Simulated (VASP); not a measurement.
Level of theory: MS2 meta-GGA, VASP's PBE PAW potentials (set 64) (plane waves; VASP 6.6.1).

VASP input:

POSCAR:
```
In
1.0
 -1.6162415341   1.6162415341   2.4898955149
  1.6162415341  -1.6162415341   2.4898955149
  1.6162415341   1.6162415341  -2.4898955149
In
1
Cartesian
  0.0000000000   0.0000000000   0.0000000000
```

**INCAR**
```
SYSTEM=In
PREC=Accurate; ENCUT=520; LREAL=.False.
LASPH=.True.
EDIFF=1E-7; NELM=100; ALGO=Normal
LMAXMIX=4; LMIXTAU=.True.
ISMEAR=1; SIGMA=0.1
METAGGA=MS2
IBRION=2; NSW=30; ISIF=4
EDIFFG=-0.01
LWAVE=.False.; LCHARG=.False.
```

KPOINTS:
```
Automatic mesh
0
gamma
16 16 16
0 0 0
```

POTCAR, in this order: In_d (PBE.64 set). Program: vasp_std.

Output

File OSZICAR:
```
       N       E                     dE             d eps       ncg     rms          rms(c)
DAV:   1     0.655420990313E+02    0.65542E+02   -0.59251E+03  7044   0.149E+03
DAV:   2    -0.520992134103E+01   -0.70752E+02   -0.69548E+02  7086   0.266E+02
DAV:   3    -0.756478114747E+01   -0.23549E+01   -0.23433E+01  8318   0.602E+01
DAV:   4    -0.761455201774E+01   -0.49771E-01   -0.49756E-01  9232   0.834E+00
DAV:   5    -0.761644003260E+01   -0.18880E-02   -0.18880E-02  8814   0.130E+00    0.171E+01
DAV:   6    -0.219436003375E+00    0.73970E+01   -0.23985E+01  7690   0.131E+02    0.388E+00
DAV:   7     0.659403272638E+00    0.87884E+00   -0.32316E+00  7742   0.437E+01    0.402E+00
DAV:   8     0.647476712254E+00   -0.11927E-01   -0.11100E-01  7050   0.552E+00    0.161E+00
DAV:   9     0.638378535232E+00   -0.90982E-02   -0.16946E-01  7712   0.102E+01    0.113E+00
DAV:  10     0.652924065780E+00    0.14546E-01   -0.48245E-02  7930   0.555E+00    0.474E-01
DAV:  11     0.660456918315E+00    0.75329E-02   -0.12527E-02  7866   0.277E+00    0.146E-01
DAV:  12     0.660069245392E+00   -0.38767E-03   -0.16932E-04  7334   0.234E-01    0.168E-01
DAV:  13     0.660269867042E+00    0.20062E-03   -0.13114E-04  8100   0.288E-01    0.109E-01
DAV:  14     0.660452933191E+00    0.18307E-03   -0.88707E-04  7856   0.749E-01    0.883E-03
DAV:  15     0.660444394981E+00   -0.85382E-05   -0.95295E-06  9820   0.581E-02    0.401E-02
DAV:  16     0.660450823392E+00    0.64284E-05   -0.93895E-07  7674   0.232E-02    0.228E-02
DAV:  17     0.660455852621E+00    0.50292E-05   -0.18749E-08  3958   0.220E-03    0.845E-03
DAV:  18     0.660459582455E+00    0.37298E-05   -0.43950E-08  3826   0.437E-03    0.135E-03
DAV:  19     0.660459303832E+00   -0.27862E-06   -0.11761E-07  3788   0.867E-03    0.108E-03
DAV:  20     0.660458872055E+00   -0.43178E-06   -0.68104E-09  3768   0.175E-03    0.249E-04
DAV:  21     0.660458726220E+00   -0.14583E-06   -0.15206E-09  3742   0.714E-04    0.520E-05
DAV:  22     0.660458722916E+00   -0.33037E-08   -0.28594E-10  3736   0.289E-04
   1 F= 0.66045872E+00 E0= 0.66057297E+00  d E =0.660459E+00
       N       E                     dE             d eps       ncg     rms          rms(c)
DAV:   1     0.659524690925E+00   -0.93404E-03   -0.27482E-02  7980   0.182E+00    0.147E-01
DAV:   2     0.659971212152E+00    0.44652E-03   -0.62135E-04  9904   0.459E-01    0.969E-02
DAV:   3     0.660241413402E+00    0.27020E-03   -0.23488E-04  9492   0.731E-01    0.348E-02
DAV:   4     0.660239579335E+00   -0.18341E-05   -0.53122E-05  7432   0.125E-01    0.270E-02
DAV:   5     0.660239366912E+00   -0.21242E-06   -0.19040E-06  9914   0.155E-02    0.308E-02
DAV:   6     0.660240434583E+00    0.10677E-05   -0.11345E-06  7136   0.151E-02    0.332E-02
DAV:   7     0.660240557795E+00    0.12321E-06   -0.14084E-06  7130   0.214E-02    0.368E-02
DAV:   8     0.660241038108E+00    0.48031E-06   -0.49383E-08  3944   0.542E-03    0.428E-02
DAV:   9     0.660241003384E+00   -0.34724E-07   -0.11207E-08  3654   0.191E-03
   2 F= 0.66024100E+00 E0= 0.66032170E+00  d E =-.217720E-03
       N       E                     dE             d eps       ncg     rms          rms(c)
DAV:   1     0.658739303477E+00   -0.15017E-02   -0.45257E-02  7984   0.234E+00    0.186E-01
DAV:   2     0.659461470222E+00    0.72217E-03   -0.10158E-03  9868   0.591E-01    0.116E-01
DAV:   3     0.659896771734E+00    0.43530E-03   -0.37017E-04  9416   0.901E-01    0.439E-02
DAV:   4     0.659889429284E+00   -0.73424E-05   -0.79980E-05  7424   0.141E-01    0.350E-02
DAV:   5     0.659889171441E+00   -0.25784E-06   -0.29566E-06 10322   0.190E-02    0.412E-02
DAV:   6     0.659888985564E+00   -0.18588E-06   -0.29879E-07  7560   0.223E-02    0.322E-02
DAV:   7     0.659888692893E+00   -0.29267E-06   -0.25194E-07  7062   0.909E-03    0.257E-02
DAV:   8     0.659888628780E+00   -0.64113E-07   -0.90701E-08  4666   0.610E-03
   3 F= 0.65988863E+00 E0= 0.65988350E+00  d E =-.570094E-03
       N       E                     dE             d eps       ncg     rms          rms(c)
DAV:   1     0.654607690552E+00   -0.52810E-02   -0.18070E-01  8004   0.468E+00    0.374E-01
DAV:   2     0.657550108640E+00    0.29424E-02   -0.40946E-03  9748   0.113E+00    0.244E-01
DAV:   3     0.659335980582E+00    0.17859E-02   -0.15709E-03  9398   0.182E+00    0.887E-02
DAV:   4     0.659312089570E+00   -0.23891E-04   -0.33972E-04  7456   0.310E-01    0.702E-02
DAV:   5     0.659310768226E+00   -0.13213E-05   -0.12502E-05  9950   0.391E-02    0.805E-02
DAV:   6     0.659313990587E+00    0.32224E-05   -0.20797E-06  7602   0.364E-02    0.870E-02
DAV:   7     0.659313956757E+00   -0.33830E-07   -0.26247E-06  7430   0.316E-02    0.101E-01
DAV:   8     0.659315125160E+00    0.11684E-05   -0.43392E-07  7166   0.146E-02    0.117E-01
DAV:   9     0.659315169716E+00    0.44556E-07   -0.12795E-08  3620   0.153E-03
   4 F= 0.65931517E+00 E0= 0.65917331E+00  d E =-.114355E-02
```

### OUTCAR
```
------------------------ aborting loop because EDIFF is reached ----------------------------------------
  FORCE on cell =-STRESS in cart. coord.  units (eV):
  Direction    XX          YY          ZZ          XY          YZ          ZX
  --------------------------------------------------------------------------------------
  Total       -0.2339991     -0.2339991     -0.2194010      0.0000000      0.0000000      0.0000000
  in kB      -14.4102355    -14.4102355    -13.5112475      0.0000000      0.0000000      0.0000000
  external PRESSURE =     -14.1105728 kB  Pullay stress =       0.0000000 kB
  volume of cell :       26.02
      direct lattice vectors                 reciprocal lattice vectors
    -1.606664192  1.606664192  2.519668577     0.000000000  0.311203799  0.198438796
     1.606664192 -1.606664192  2.519668577     0.311203799  0.000000000  0.198438796
     1.606664192  1.606664192 -2.519668577     0.311203799  0.311203799  0.000000000
 POSITION                                       TOTAL-FORCE (eV/Angst)
 -----------------------------------------------------------------------------------
      0.00000      3.21333      0.00000         0.000000     -0.000000      0.000000
 -----------------------------------------------------------------------------------
    total drift:                                0.000000      0.000000     -0.000000
  FREE ENERGIE OF THE ION-ELECTRON SYSTEM (eV)
  ---------------------------------------------------
  free  energy   TOTEN  =         0.6593151697 eV

  energy  without entropy=        0.6588895871  energy(sigma->0) =        0.65917331

 reached required accuracy - stopping structural energy minimisation
```
(Selected blocks of OUTCAR.)

CONTCAR:
```
In
   1.00000000000000
    -1.6066641917053210    1.6066641917053210    2.5196685774493264
     1.6066641917053210   -1.6066641917053210    2.5196685774493264
     1.6066641917053210    1.6066641917053210   -2.5196685774493264
  In
     1
Direct
     1.0000000000000000    0.0000000000000000    1.0000000000000000
```

The compound is In in the bct structure. This cell is one point of a volume scan, at 1.03 of the reference volume. Symmetry was kept, so distortions that lower it aren't found.
